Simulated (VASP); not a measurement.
Computed with LDA (Ceperley-Alder, Perdew-Zunger), VASP's LDA PAW potentials (set 64) (plane waves; VASP).

Input for VASP

**INCAR**
```
SYSTEM  =  Sb
LCHARG  =  F
LASPH  =  T   # aspherical one-centre terms
NELM  =  100   # most electronic steps
LWAVE  =  F
EDIFF  =  1E-6   # SCF stop (eV)
EDIFFG  =  -0.02   # ionic stop
ALGO  =  Normal   # blocked Davidson
SIGMA  =  0.1   # width (eV)
ENCUT  =  500   # plane-wave cut-off (eV)
NSW  =  40   # most ionic steps
IBRION  =  2   # conjugate gradients
LREAL  =  F
PSTRESS  =  100   # kbar
ISIF  =  3   # ions, shape and volume
PREC  =  Accurate
LMAXMIX  =  4   # l cut-off of mixed one-centre charges
ISMEAR  =  1
```

### KPOINTS
```
Automatic mesh
0
Gamma
11 11 11
0 0 0
```

### POSCAR
```
Sb
1
    3.5964442577    -2.0662186141    -0.0655343413
    3.5964442577     2.0662186141    -0.0655343413
    2.4712662761    -0.0000000000     3.3317859927
Sb
2
Direct
  0.2490595717   0.2490595717   0.2490595709
  0.7509404283   0.7509404283   0.7509404291
```

POTCAR, in this order: Sb (LDA.64 set). Program: vasp_std.

Output of the run:

**OSZICAR**
```
       N       E                     dE             d eps       ncg     rms          rms(c)
DAV:   1     0.403745873103E+02    0.40375E+02   -0.36985E+03  2628   0.866E+02
DAV:   2    -0.781730778781E+01   -0.48192E+02   -0.47374E+02  3759   0.133E+02
DAV:   3    -0.941894215508E+01   -0.16016E+01   -0.15817E+01  3135   0.295E+01
DAV:   4    -0.943210397246E+01   -0.13162E-01   -0.13092E-01  3405   0.311E+00
DAV:   5    -0.943219139207E+01   -0.87420E-04   -0.87406E-04  3259   0.244E-01    0.391E+00
DAV:   6    -0.941532843986E+01    0.16863E-01   -0.25666E-03  2886   0.342E-01    0.236E+00
DAV:   7    -0.940582631581E+01    0.95021E-02   -0.53858E-03  2801   0.500E-01    0.554E-02
DAV:   8    -0.940581536152E+01    0.10954E-04   -0.14892E-04  3034   0.938E-02    0.161E-02
DAV:   9    -0.940581764770E+01   -0.22862E-05   -0.56821E-06  3450   0.185E-02    0.492E-03
DAV:  10    -0.940581711224E+01    0.53546E-06   -0.13476E-06  1824   0.727E-03
   1 F= -.62734216E+01 E0= -.62733203E+01  d E =-.627342E+01
```

### OUTCAR
```
------------------------ aborting loop because EDIFF is reached ----------------------------------------
  FORCE on cell =-STRESS in cart. coord.  units (eV):
  Direction    XX          YY          ZZ          XY          YZ          ZX
  --------------------------------------------------------------------------------------
  Total        3.1471276      3.1367945      3.1379333      0.0000000      0.0000000      0.0034168
  in kB      100.4703144    100.1404361    100.1767906      0.0000000      0.0000000      0.1090804
  external PRESSURE =       0.2625137 kB  Pullay stress =     100.0000000 kB
  volume of cell :       50.19
      direct lattice vectors                 reciprocal lattice vectors
     3.596444258 -2.066218614 -0.065534341     0.137172229 -0.241987947 -0.101743961
     3.596444258  2.066218614 -0.065534341     0.137172229  0.241987947 -0.101743961
     2.471266276  0.000000000  3.331785993     0.005396200  0.000000000  0.296136833
 POSITION                                       TOTAL-FORCE (eV/Angst)
 -----------------------------------------------------------------------------------
      2.40695      0.00000      0.79717         0.007845      0.000000      0.002598
      7.25720      0.00000      2.40355        -0.007845      0.000000     -0.002598
 -----------------------------------------------------------------------------------
    total drift:                                0.000000     -0.000000      0.000000
  FREE ENERGIE OF THE ION-ELECTRON SYSTEM (eV)
  ---------------------------------------------------
  free  energy   TOTEN  =        -9.4058171122 eV

  energy  without entropy=       -9.4055131374  energy(sigma->0) =       -9.40571579
  enthalpy is  TOTEN    =        -6.2734216337 eV   P V=        3.1323954785

 reached required accuracy - stopping structural energy minimisation
```
(Selected blocks of OUTCAR.)

File OUTCAR:
```
 val. band max:        9.4419985810   @ k =  -0.0909   0.4545   0.0909

 cond. band min:       9.4686503420   @ k =  -0.3636   0.1818   0.0909


 Fermi energy:         9.4480319279

 k-point     1 :       0.0000    0.0000    0.0000
  band No.  band energies     occupation
      1      -4.4853      2.00000
      2       5.8898      2.00000
      3       7.3577      2.00000
      4       7.4350      2.00000
      5       7.4350      2.00000
      6      13.0369      0.00000
      7      13.0369      0.00000
      8      13.0554      0.00000
      9      13.9398      0.00000

 k-point     2 :       0.0909    0.0000    0.0000
  band No.  band energies     occupation
      1      -4.3783      2.00000
      2       4.9863      2.00000
      3       7.3834      2.00000
      4       7.4500      2.00000
      5       8.0869      2.00000
      6      12.5221      0.00000
      7      12.5342      0.00000
      8      12.7128      0.00000
      9      13.8308      0.00000

 k-point     3 :       0.1818   -0.0000    0.0000
  band No.  band energies     occupation
      1      -4.0579      2.00000
      2       3.5178      2.00000
      3       7.4500      2.00000
      4       7.5103      2.00000
      5       8.8170      2.00000
      6      11.5310      0.00000
      7      11.5346      0.00000
      8      11.9945      0.00000
      9      13.9966      0.00000

 k-point     4 :       0.2727   -0.0000   -0.0000
  band No.  band energies     occupation
      1      -3.5261      2.00000
      2       2.0088      2.00000
      3       7.5997      2.00000
      4       7.6514      2.00000
      5       9.2037      2.00297
      6      10.5192     -0.00000
      7      10.5248     -0.00000
      8      11.2236     -0.00000
      9      14.8305      0.00000

 k-point     5 :       0.3636   -0.0000    0.0000
  band No.  band energies     occupation
      1      -2.7870      2.00000
      2       0.5773      2.00000
      3       7.8690      2.00000
...
```

Unless said otherwise, spin-orbit coupling is left out, though it shifts the bands of the heavy elements here.

The crystal is Sb in the a7 structure, relaxed under an external pressure of 10 GPa. Real antimony has already left this structure for another phase at that pressure, so the cell is a metastable one. It is a metal: band 5 crosses the Fermi energy, and the "val. band max" and "cond. band min" in OUTCAR are only the mesh's levels next to the Fermi energy, not the edges of a gap.
